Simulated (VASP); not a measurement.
```
CELL_PARAMETERS angstrom
      3.89837    -2.13373     0.00000
      3.89837     2.13373     0.00000
      2.74233     0.00000     3.58545
ATOMIC_POSITIONS crystal
  Sb 0.23350 0.23350 0.23350
  Sb 0.77602 0.77602 0.76650
```

All values below come from PBE GGA, VASP's PBE PAW potentials (set 64) (plane waves; VASP). Numerical set-up: 400 eV cut-off, 9×9×9 Γ-centred mesh, first-order Methfessel-Paxton smearing of 0.10 eV, potentials Sb.

Problem. Which forces act on the atoms, in eV/Å?

Solution. 
| atom | Fx | Fy | Fz |
|---|---|---|---|
| Sb1 | 0.729 | 0.000 | 0.097 |
| Sb2 | -0.729 | 0.000 | -0.097 |

Problem. Give the stress tensor in GPa (positive for a compressed cell).

Solution. 
```
 4.96   0.00  -0.63
 0.00   4.63   0.00
-0.63   0.00   4.22
```
The pressure is its mean diagonal, 4.60 GPa.

The compound is Sb in the a7 structure. The cell was not relaxed at this level.
